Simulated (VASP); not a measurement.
Level of theory: PBEsol GGA, VASP's PBE PAW potentials (set 64) (plane waves; VASP). For the alloy's cell: Run with 400 eV cut-off, 8×8×15 Γ-centred mesh, tetrahedra with Blöchl corrections, potentials Pt Pd.

```json
[
 {"end member": "Pd (fcc)", "E (eV/atom)": "-5.9608", "V (Å³/atom)": "14.51", "gap (eV)": "0.00"},
 {"end member": "Pt (fcc)", "E (eV/atom)": "-6.9625", "V (Å³/atom)": "15.00", "gap (eV)": "0.00"}
]
```

An ordered cell with a fraction 0.75 of the second end member relaxes to

```cif
data_Pd2Pt6
_chemical_formula_sum 'Pt6 Pd2'
_space_group_name_H-M_alt 'Cmmm'
_space_group_IT_number 65
_space_group_name_Hall '-C 2 2'
_cell_length_a 5.52501
_cell_length_b 7.80480
_cell_length_c 2.75522
_cell_angle_alpha 90.000
_cell_angle_beta 90.000
_cell_angle_gamma 90.000
loop_
_atom_site_label
_atom_site_type_symbol
_atom_site_symmetry_multiplicity
_atom_site_Wyckoff_symbol
_atom_site_fract_x
_atom_site_fract_y
_atom_site_fract_z
_atom_site_occupancy
Pt1 Pt 2 a 0.00000 0.00000 0.00000 1
Pt2 Pt 4 f 0.25000 0.25000 0.50000 1
Pd1 Pd 2 b 0.00000 0.50000 0.00000 1
```
(The calculation used a cell of 4 atoms; values per cell refer to that cell.)

Unless said otherwise, spin-orbit coupling is left out, though it shifts the bands of the heavy elements here.

Q: Estimate the mixing energy, the deviation from a linear volume and the gap.

A: Its energy is -6.7405 eV/atom, so the mixing energy is -28 meV/atom. The volume of 14.85 Å³/atom lies -0.2 % from the linear mean. The cell is without a gap at this level.
